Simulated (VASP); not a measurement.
# Si (P2/m) in VASP: relaxation of cell and atoms with PBE

Aim: the relaxation of cell and atoms of Si with PBE.

Everything below comes from runs of VASP 6.6.1. Logs are shortened: lines on timing, memory, paths and dates and some standing lists are left out, and cuts for length are marked.

**1. The cell of the first run**

Symmetry: P2/m, No. 10, monoclinic system. Conventional cell: a = 5.008 Å, b = 3.627 Å, c = 6.878 Å, α = 90.00°, β = 103.37°, γ = 90.00°. Within 3.1 Å of Si (site symmetry m) lie 4 Si at 2.35 to 2.46 Å. Si (site symmetry m) has 4 Si at 2.34 to 2.44 Å within 3.1 Å. Within 3.2 Å of Si (site symmetry m) lie 5 Si at 2.41 to 2.46 Å.

**2. Relaxation of cell and atoms, PBE**

The input, INCAR:

```
SYSTEM = Si
ALGO     = Normal         ! electronic algorithm
EDIFF    = 1E-7           ! SCF threshold, eV
EDIFFG   = -0.1           ! ionic threshold
ENCUT    = 500            ! plane-wave cutoff, eV
GGA      = PE             ! functional
GGA_COMPAT= .FALSE.      
IBRION   = 2              ! ionic algorithm
ISIF     = 3              ! what is computed and relaxed
ISMEAR   = 0              ! smearing method
LASPH    = .TRUE.         ! aspherical terms in the spheres
LCHARG   = .FALSE.        ! write CHGCAR
LREAL    = .FALSE.        ! projectors in reciprocal space
LWAVE    = .FALSE.        ! write WAVECAR
NELM     = 120            ! most SCF steps
NELMIN   = 4            
NSW      = 100            ! ionic steps
PREC     = Accurate       ! precision mode
SIGMA    = 0.1            ! smearing width, eV
```

The input, KPOINTS:

```
k-points
0
G
  8 10 6
  0 0 0
```

The input, POSCAR:

```
Si
1.0
    5.0082606208      0.0000000000      0.0000000000
    0.0000000000      3.6272295553      0.0000000000
   -1.5908912179      0.0000000000      6.6912812927
Si
6
Direct
    0.9674557522      0.5000000000      0.1651509876
    0.5636689988      0.5000000000      0.6748556154
    0.4363310012      0.5000000000      0.3251443846
    0.0325442478      0.5000000000      0.8348490124
    0.6370402224      0.0000000000      0.1692479705
    0.3629597776      0.0000000000      0.8307520295
```

Potentials or basis: VASP PAW PBE potentials, release 64 (Si).

On the command line:

```
$ cat potpaw_PBE.64/Si/POTCAR > POTCAR
$ mpirun -np 1 vasp_std > vasp.out
```

OUTCAR:

```text
SYSTEM = Si
   EDIFF = 1E-7
   EDIFFG = -0.1
   ENCUT = 500
   GGA = PE
   IBRION = 2
   ISIF = 3
   ISMEAR = 0
   LASPH = .TRUE.
   LREAL = .FALSE.
   NELM = 120
   NELMIN = 4
   NSW = 100
   PREC = Accurate

 ion  position               nearest neighbor table
   1  0.967  0.500  0.165-   3 2.35   4 2.37   5 2.46   5 2.46   3 3.10
   2  0.564  0.500  0.675-   3 2.34   4 2.35   6 2.44   6 2.44   4 3.10
   3  0.436  0.500  0.325-   2 2.34   1 2.35   5 2.44   5 2.44   1 3.10
   4  0.033  0.500  0.835-   2 2.35   1 2.37   6 2.46   6 2.46   2 3.10
   5  0.637  0.000  0.169-   6 2.41   3 2.44   3 2.44   1 2.46   1 2.46
   6  0.363  0.000  0.831-   5 2.41   2 2.44   2 2.44   4 2.46   4 2.46

  LATTYP: Found a simple monoclinic cell.
 ALAT       =     5.0082606208
 B/A-ratio  =     0.7242493612
 C/A-ratio  =     1.3732918400
 COS(beta)  =    -0.2313080377

  Lattice vectors:

 A1 = (   5.0082606208,   0.0000000000,   0.0000000000)
 A2 = (   0.0000000000,   3.6272295553,   0.0000000000)
 A3 = (  -1.5908912179,   0.0000000000,   6.6912812927)

Analysis of symmetry for initial positions (statically):
=====================================================================
 Subroutine PRICEL returns:
 Original cell was already a primitive cell.

 Routine SETGRP: Setting up the symmetry group for a
 simple monoclinic supercell.

 Subroutine GETGRP returns: Found  4 space group operations
 (whereof  4 operations were pure point group operations)
 out of a pool of  4 trial point group operations.

The static configuration has the point symmetry C_2h.

Analysis of symmetry for dynamics (positions and initial velocities):
=====================================================================
 Subroutine PRICEL returns:
 Original cell was already a primitive cell.

 Routine SETGRP: Setting up the symmetry group for a
 simple monoclinic supercell.

 Subroutine GETGRP returns: Found  4 space group operations
 (whereof  4 operations were pure point group operations)
 out of a pool of  4 trial point group operations.

The dynamic configuration has the point symmetry C_2h.

 Subroutine INISYM returns: Found  4 space group operations
 (whereof  4 operations are pure point group operations),
 and found     1 'primitive' translations

----------------------------------------------------------------------------------------

                                     Primitive cell

  volume of cell :     121.5546

  direct lattice vectors                    reciprocal lattice vectors
     5.008260621  0.000000000  0.000000000     0.199670120  0.000000000  0.047472738
     0.000000000  3.627229555  0.000000000     0.000000000  0.275692504  0.000000000
    -1.590891218  0.000000000  6.691281293     0.000000000  0.000000000  0.149448208

  length of vectors
     5.008260621  3.627229555  6.877803443     0.205236005  0.275692504  0.149448208

  position of ions in fractional coordinates (direct lattice)
     0.967455752  0.500000000  0.165150988
     0.563668999  0.500000000  0.674855615
     0.436331001  0.500000000  0.325144385
     0.032544248  0.500000000  0.834849012
     0.637040222  0.000000000  0.169247971
     0.362959778  0.000000000  0.830752029

  ion indices of the primitive-cell ions
   primitive index   ion index
                 1           1
                 2           2
                 3           3
                 4           4
                 5           5
                 6           6

----------------------------------------------------------------------------------------

 KPOINTS: k-points

Automatic generation of k-mesh.
 Grid dimensions read from file:
 generate k-points for:    8   10    6

 Generating k-lattice:

  Cartesian coordinates                     Fractional coordinates (reciprocal lattice)
     0.024958765  0.000000000  0.005934092     0.125000000  0.000000000  0.000000000
     0.000000000  0.027569250  0.000000000     0.000000000  0.100000000  0.000000000
     0.000000000  0.000000000  0.024908035     0.000000000  0.000000000  0.166666667

  Length of vectors
     0.025654501  0.027569250  0.024908035

  Shift w.r.t. Gamma in fractional coordinates (k-lattice)
     0.000000000  0.000000000  0.000000000

 Subroutine IBZKPT returns following result:
 ===========================================

 Found    156 irreducible k-points:

 Following reciprocal coordinates:
            Coordinates               Weight
  0.000000  0.000000  0.000000      1.000000
  0.125000  0.000000 -0.000000      2.000000
  0.250000  0.000000 -0.000000      2.000000
  0.375000  0.000000 -0.000000      2.000000
  0.500000  0.000000 -0.000000      1.000000
  0.000000  0.100000  0.000000      2.000000
[... 16 lines left out ...]
  0.250000  0.400000 -0.000000      4.000000
  0.375000  0.400000 -0.000000      4.000000
 [... further k-points ...]
   k-points           NKPTS =    156   k-points in BZ     NKDIM =    156   number of bands    NBANDS=     16
   number of dos      NEDOS =    301   number of ions     NIONS =      6
   total plane-waves  NPLWV =  56000
   dimension x,y,z NGX =    40 NGY =   28 NGZ =   50
   dimension x,y,z NGXF=    80 NGYF=   56 NGZF=  100
   ions per type =               6
   NGX,Y,Z   is equivalent  to a cutoff of  13.28, 12.83, 12.09 a.u.
   NGXF,Y,Z  is equivalent  to a cutoff of  26.56, 25.67, 24.17 a.u.
 SYSTEM =  Si
   PREC   = accura    normal or accurate (medium, high low for compatibility)
   ISTART =      0    job   : 0-new  1-cont  2-samecut
   ICHARG =      2    charge: 1-file 2-atom 10-const
   ISPIN  =      1    spin polarized calculation?
   LNONCOLLINEAR =      F non collinear calculations
   LSORBIT =      F    spin-orbit coupling
   LASPH  =      T    aspherical Exc in radial PAW
   ENCUT  =  500.0 eV  36.75 Ry    6.06 a.u.   9.13  6.61 12.54*2*pi/ulx,y,z
   NELM   =    120;   NELMIN=  4; NELMDL= -5     # of ELM steps
   EDIFF  = 0.1E-06   stopping-criterion for ELM
   LREAL  =      F    real-space projection
   EDIFFG = -.1E+00   stopping-criterion for IOM
   NSW    =    100    number of steps for IOM
   IBRION =      2    ionic relax: 0-MD 1-quasi-New 2-CG
   NFREE  =      1    steps in history (QN), initial steepest desc. (CG)
   ISIF   =      3    stress and relaxation
   ISYM   =      2    0-nonsym 1-usesym 2-fastsym
   POTIM  = 0.5000    time-step for ionic-motion
   TEBEG  =    0.0;   TEEND  =   0.0 temperature during run
   PSTRESS=    0.0 pullay stress
   NELECT =      24.0000    total number of electrons
   NUPDOWN=      -1.0000    fix difference up-down
   EMIN   =  10.00;   EMAX   =-10.00  energy-range for DOS
   EFERMI =   0.00;   METHOD = LEGACY
   ISMEAR =     0;   SIGMA  =   0.10  broadening in eV -4-tet -1-fermi 0-gaus
   EFERMI_NEDOS =   21; number of points for ismear=-14 and -15
   IALGO  =     38    algorithm
   IMIX   =      4    mixing-type and parameters
     AMIX     =   0.40;   BMIX     =  1.00
     AMIX_MAG =   1.60;   BMIX_MAG =  1.00
  volume/ion in A,a.u.               =      20.26       136.72
  Fermi-wavevector in a.u.,A,eV,Ry     =   0.953282  1.801442 12.364254  0.908747
  Thomas-Fermi vector in A             =   2.081923
   LORBIT       =      0    0 simple, 1 ext, 2 COOP (PROOUT), +10 PAW based schemes
   GGA     = PE    functional components
   LHFCALC =     F    Hartree Fock is set to
   AEXX    =    0.0000 exact exchange contribution
   IVDW    =     0    specifies the selected vdW correction
   LEPSILON=     F    determine dielectric tensor
   LRPA    =     F    only Hartree local field effects (RPA)
 conjugate gradient relaxation of ions
 non-spin polarized calculation
 Gauss-broadening in eV      SIGMA  =   0.10
  energy-cutoff  :      500.00
  volume of cell :      121.55
 maximum number of plane-waves:      3108
 NGX is ok and might be reduce to    40
   NGX = 19   NGY = 13   NGZ = 25

 number of electron      23.9999998 magnetization

 Free energy of the ion-electron system (eV)
  ---------------------------------------------------
  ext. energy  EPLUGINS =         0.00000000
  ---------------------------------------------------
  free energy    TOTEN  =       -30.81013085 eV

  energy without entropy =      -30.80028225  energy(sigma->0) =      -30.80520655

 E-fermi :   6.0133     XC(G=0):  -9.3742

 val. band max:        5.9849455618   @ k =   0.2500   0.5000  -0.0000
 cond. band min:       6.0136782848   @ k =  -0.2500   0.5000   0.3333
 fundamental gap:      0.0287327230
 Fermi energy:         6.0133070263

 k-point     1 :       0.0000    0.0000    0.0000
  band No.  band energies     occupation
      1      -6.4678      2.00000
      2      -4.2755      2.00000
      3      -2.3633      2.00000
      4      -0.9795      2.00000
      5      -0.3156      2.00000
      6       0.8674      2.00000
[... 8 lines left out ...]
     15       7.6362      0.00000
     16       8.3435      0.00000

 k-point     2 :       0.1250    0.0000   -0.0000
  band No.  band energies     occupation
      1      -6.3856      2.00000
      2      -4.2177      2.00000
      3      -2.5557      2.00000
      4      -1.6871      2.00000
      5       0.3554      2.00000
      6       0.6835      2.00000
[... 8 lines left out ...]
     15       7.9128      0.00000
     16       8.3707      0.00000

 k-point     3 :       0.2500    0.0000   -0.0000
  band No.  band energies     occupation
      1      -6.1449      2.00000
      2      -4.0719      2.00000
      3      -3.2076      2.00000
      4      -2.2093      2.00000
      5      -0.0365      2.00000
      6       1.9165      2.00000
[... 8 lines left out ...]
     15       7.7553      0.00000
     16       8.3424      0.00000
[... 362 lines left out ...]
 k-point    23 :       0.2500    0.4000   -0.0000
  band No.  band energies     occupation
      1      -4.6290      2.00000
      2      -2.7715      2.00000
      3      -2.4283      2.00000
      4      -2.0185      2.00000
      5      -0.2933      2.00000
      6      -0.0402      2.00000
[... 8 lines left out ...]
     15       7.9209      0.00000
     16       8.7589      0.00000

 k-point    24 :       0.3750    0.4000   -0.0000
  band No.  band energies     occupation
      1      -4.2503      2.00000
      2      -2.9784      2.00000
      3      -2.4961      2.00000
      4      -2.0190      2.00000
      5      -0.7058      2.00000
      6      -0.0914      2.00000
[... 8 lines left out ...]
     15       8.3341      0.00000
     16       8.7992      0.00000

 [... further k-points ...]

------------------------ aborting loop because EDIFF is reached ----------------------------------------

  FORCE on cell =-STRESS in cart. coord.  units (eV):
  Direction    XX          YY          ZZ          XY          YZ          ZX
  --------------------------------------------------------------------------------------
  -------------------------------------------------------------------------------------
  Total        0.0701621     -0.3878980      0.2966730      0.0000000      0.0000000     -0.0107927
  in kB        0.9247876     -5.1127778      3.9103654      0.0000000      0.0000000     -0.1422556
  external PRESSURE =      -0.0925416 kB  Pullay stress =       0.0000000 kB

 VOLUME and BASIS-vectors are now :
 -----------------------------------------------------------------------------
  energy-cutoff  :      500.00
  volume of cell :      121.55
      direct lattice vectors                 reciprocal lattice vectors
     5.008260621  0.000000000  0.000000000     0.199670120  0.000000000  0.047472738
     0.000000000  3.627229555  0.000000000     0.000000000  0.275692504  0.000000000
    -1.590891218  0.000000000  6.691281293     0.000000000  0.000000000  0.149448208

 POSITION                                       TOTAL-FORCE (eV/Angst)
 -----------------------------------------------------------------------------------
      4.58253      1.81361      1.10507        -0.032744     -0.000000      0.033067
      1.74938      1.81361      4.51565        -0.022427     -0.000000     -0.029282
      1.66799      1.81361      2.17563         0.022427      0.000000      0.029282
     -1.16516      1.81361      5.58621         0.032744      0.000000     -0.033067
      2.92121      0.00000      1.13249         0.010992     -0.000000      0.000913
      0.49616      0.00000      5.55880        -0.010992     -0.000000     -0.000913
 -----------------------------------------------------------------------------------
    total drift:                               -0.000000     -0.000000     -0.000000

  FREE ENERGIE OF THE ION-ELECTRON SYSTEM (eV)
  ---------------------------------------------------
  free  energy   TOTEN  =       -30.8101308456 eV

  energy  without entropy=      -30.8002822516  energy(sigma->0) =      -30.80520655

 reached required accuracy - stopping structural energy minimisation
```

Wall time 5.9 min (1 thread of Intel Xeon 8259CL, shared host); peak memory 0.36 GiB.

Results:

- Free energy: -30.8101 eV
- Pressure after relaxing: 0.0 GPa
- Largest force after relaxing: 0.047 eV/Å
- Band gap on the k mesh: zero (band 12 reaches 7.04 eV, above the bottom of band 13 at 4.71 eV)

Forces on the atoms (eV/Å):
```
Si  -0.033  0.000  0.033
Si  -0.022  0.000 -0.029
Si   0.022  0.000  0.029
Si   0.033  0.000 -0.033
Si   0.011  0.000  0.001
Si  -0.011  0.000 -0.001
```

Final structure:
```yaml
crystal:
  lattice:
    - [5.00826, 0.00000, 0.00000]
    - [0.00000, 3.62723, 0.00000]
    - [-1.59089, 0.00000, 6.69128]
  atoms:
    - { symbol: Si, position: [0.96746, 0.50000, 0.16515] }
    - { symbol: Si, position: [0.56367, 0.50000, 0.67486] }
    - { symbol: Si, position: [0.43633, 0.50000, 0.32514] }
    - { symbol: Si, position: [0.03254, 0.50000, 0.83485] }
    - { symbol: Si, position: [0.63704, 0.00000, 0.16925] }
    - { symbol: Si, position: [0.36296, 0.00000, 0.83075] }
```

Levels at points of the mesh, in eV from the Fermi level:
```tsv
k point	band 10	band 11	band 12	band 13	band 14	band 15
(0.00, 0.00, 0.00)	-1.01	-0.93	0.87	1.00	1.56	1.62
(0.50, 0.00, 0.00)	-1.42	-0.87	0.43	0.98	1.38	1.65
(0.00, 0.50, 0.00)	-3.07	-2.87	-1.74	-1.00	0.13	0.67
(0.50, 0.50, 0.00)	-3.09	-2.66	0.86	0.99	1.42	3.06
(0.00, 0.00, 0.50)	-1.81	-1.45	0.45	1.30	2.05	2.21
(0.50, 0.00, 0.50)	-1.05	-1.03	-0.23	0.95	1.66	1.70
(0.00, 0.50, 0.50)	-2.86	-2.29	-2.06	-1.16	0.06	0.63
(0.50, 0.50, 0.50)	-2.20	-1.35	-1.21	0.76	1.69	1.92
```

Caveat: the relaxation stopped at its first step, so nothing moved; the relaxation stopped at a loose force limit of 0.1 eV/Å, so its end isn't a converged minimum.
